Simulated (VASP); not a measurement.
Consider the following.

```
CELL_PARAMETERS angstrom
     11.56740     0.00000     0.00000
      0.00000    11.56740     0.00000
      0.00000     0.00000    11.56740
ATOMIC_POSITIONS crystal
  Ge 0.50000 0.00000 0.00000
  Ge 0.62500 0.12500 0.12500
  Ge 0.75000 0.25000 0.00000
  Ge 0.87500 0.37500 0.12500
  Ge 0.75000 0.00000 0.25000
  Ge 0.87500 0.12500 0.37500
  Ge 0.00000 0.00000 0.00000
  Ge 0.12500 0.12500 0.12500
  Ge 0.25000 0.25000 0.00000
  Ge 0.37500 0.37500 0.12500
  Ge 0.50000 0.50000 0.00000
  Ge 0.62500 0.62500 0.12500
  Ge 0.75000 0.75000 0.00000
  Ge 0.87500 0.87500 0.12500
  Ge 0.25000 0.00000 0.25000
  Ge 0.37500 0.12500 0.37500
  Ge 0.50000 0.25000 0.25000
  Ge 0.62074 0.37182 0.37628
  Ge 0.75000 0.50000 0.25000
  Ge 0.87500 0.62500 0.37500
  Ge 0.50000 0.00000 0.50000
  Ge 0.62500 0.12500 0.62500
  Ge 0.75000 0.25000 0.50000
  Ge 0.87500 0.37500 0.62500
  Ge 0.75000 0.00000 0.75000
  Ge 0.87500 0.12500 0.87500
  Ge 0.00000 0.50000 0.00000
  Ge 0.12500 0.62500 0.12500
  Ge 0.25000 0.75000 0.00000
  Ge 0.37500 0.87500 0.12500
  Ge 0.00000 0.25000 0.25000
  Ge 0.12500 0.37500 0.37500
  Ge 0.25000 0.50000 0.25000
  Ge 0.37089 0.62233 0.37290
  Ge 0.50000 0.75000 0.25000
  Ge 0.62500 0.87500 0.37500
  Ge 0.00000 0.00000 0.50000
  Ge 0.12500 0.12500 0.62500
  Ge 0.25000 0.25000 0.50000
  Ge 0.37813 0.37067 0.62168
  Ge 0.62752 0.62237 0.62449
  Ge 0.75000 0.75000 0.50000
  Ge 0.87500 0.87500 0.62500
  Ge 0.25000 0.00000 0.75000
  Ge 0.37500 0.12500 0.87500
  Ge 0.50000 0.25000 0.75000
  Ge 0.62500 0.37500 0.87500
  Ge 0.75000 0.50000 0.75000
  Ge 0.87500 0.62500 0.87500
  Ge 0.00000 0.75000 0.25000
  Ge 0.12500 0.87500 0.37500
  Ge 0.00000 0.50000 0.50000
  Ge 0.12500 0.62500 0.62500
  Ge 0.25000 0.75000 0.50000
  Ge 0.37500 0.87500 0.62500
  Ge 0.00000 0.25000 0.75000
  Ge 0.12500 0.37500 0.87500
  Ge 0.25000 0.50000 0.75000
  Ge 0.37500 0.62500 0.87500
  Ge 0.50000 0.75000 0.75000
  Ge 0.62500 0.87500 0.87500
  Ge 0.00000 0.75000 0.75000
  Ge 0.12500 0.87500 0.87500
  C  0.49815 0.50035 0.49659
```

These are PBE GGA, VASP's PBE PAW potentials (set 64) (plane waves; VASP) values and carry that method's errors. Numerical set-up: PREC = Normal, LREAL = Auto, ISYM = 0, EDIFF = 1E-5, 400 eV cut-off, 1×1×1 Γ-centred mesh, Gaussian smearing of 0.050 eV, potentials Ge C.

The supercell is sampled at Γ alone, which is coarse: total energies, pressure and levels can be off, energies of defects by several tenths of an eV.

Problem. The ions are relaxed. Which structure does the run end with?

Solution. 
```
CELL_PARAMETERS angstrom
     11.56740     0.00000     0.00000
      0.00000    11.56740     0.00000
      0.00000     0.00000    11.56740
ATOMIC_POSITIONS crystal
  Ge 0.49958 0.00034 0.99913
  Ge 0.62429 0.12729 0.12884
  Ge 0.74899 0.25098 0.99977
  Ge 0.87217 0.37538 0.12904
  Ge 0.74884 0.00125 0.24928
  Ge 0.87207 0.12748 0.37698
  Ge 0.99926 0.00095 0.99923
  Ge 0.12572 0.12409 0.12574
  Ge 0.24922 0.25092 0.99844
  Ge 0.37537 0.37361 0.12635
  Ge 0.49918 0.50105 0.99926
  Ge 0.62602 0.62435 0.12684
  Ge 0.74887 0.75068 0.99879
  Ge 0.87581 0.87419 0.12568
  Ge 0.24932 0.99973 0.24933
  Ge 0.37530 0.12455 0.37528
  Ge 0.49947 0.25674 0.25541
  Ge 0.60677 0.39220 0.39400
  Ge 0.74278 0.50003 0.25575
  Ge 0.87469 0.62415 0.37549
  Ge 0.49914 0.00076 0.49918
  Ge 0.62628 0.12491 0.62621
  Ge 0.74237 0.25745 0.49945
  Ge 0.87469 0.37373 0.62587
  Ge 0.74926 0.00005 0.74916
  Ge 0.87558 0.12436 0.87556
  Ge 0.99915 0.50029 0.99907
  Ge 0.12895 0.62327 0.12874
  Ge 0.24972 0.75027 0.99956
  Ge 0.37639 0.87058 0.12890
  Ge 0.99847 0.25095 0.24926
  Ge 0.12641 0.37358 0.37546
  Ge 0.25557 0.50105 0.25558
  Ge 0.39367 0.60537 0.39376
  Ge 0.49834 0.74411 0.25587
  Ge 0.62595 0.87301 0.37546
  Ge 0.99917 0.00049 0.49961
  Ge 0.12898 0.12733 0.62434
  Ge 0.25558 0.25677 0.49954
  Ge 0.39432 0.39211 0.60678
  Ge 0.60709 0.60505 0.60674
  Ge 0.74300 0.74427 0.49988
  Ge 0.87236 0.87064 0.62450
  Ge 0.24936 0.00120 0.74888
  Ge 0.37703 0.12742 0.87215
  Ge 0.49962 0.25737 0.74250
  Ge 0.62600 0.37382 0.87471
  Ge 0.74247 0.50045 0.74238
  Ge 0.87213 0.62298 0.87215
  Ge 0.99984 0.75035 0.24942
  Ge 0.12886 0.87065 0.37642
  Ge 0.99926 0.50105 0.49917
  Ge 0.12685 0.62427 0.62610
  Ge 0.25575 0.74412 0.49844
  Ge 0.37553 0.87293 0.62596
  Ge 0.99976 0.25094 0.74894
  Ge 0.12906 0.37536 0.87207
  Ge 0.25591 0.49994 0.74268
  Ge 0.37571 0.62413 0.87445
  Ge 0.50016 0.74415 0.74267
  Ge 0.62452 0.87060 0.87220
  Ge 0.99881 0.75066 0.74893
  Ge 0.12575 0.87416 0.87581
  C  0.49894 0.50064 0.49883
```

Problem. How much energy does the relaxation gain?

Solution. The energy (σ→0) changes by -28.5 meV/atom, in 12 ionic steps.

The cell is a supercell with a defect, built from Ge (diamond): C_Ge. The run is not spin-polarised, so no state with unpaired spins was tried.
